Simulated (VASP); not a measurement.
```
AlB2
1.0
    1.49094    -2.58239     0.00000
    1.49094     2.58239     0.00000
    0.00000     0.00000     3.30198
Al B
1 2
Direct
  0.00000   0.00000   0.00000
  0.33333   0.66667   0.50000
  0.66667   0.33333   0.50000
```

Level of theory: SCAN meta-GGA, VASP's PBE PAW potentials (set 64) (plane waves; VASP). Numerical set-up: 520 eV cut-off, 13×13×10 Γ-centred mesh, tetrahedra with Blöchl corrections, potentials Al B.

Problem. Predict the energy per atom (σ→0), band gap (over mesh and band path) with the smallest direct gap where there is one.

Solution. 
```yaml
band gap (over mesh and band path): none (metal, semimetal or under 0.01 eV)
energy per atom (σ→0): -7.605 eV/atom
```

The compound is AlB2 in the AlB2 type structure. It was relaxed first. The electron count is odd and the run is not spin-polarised, which forces a metal.
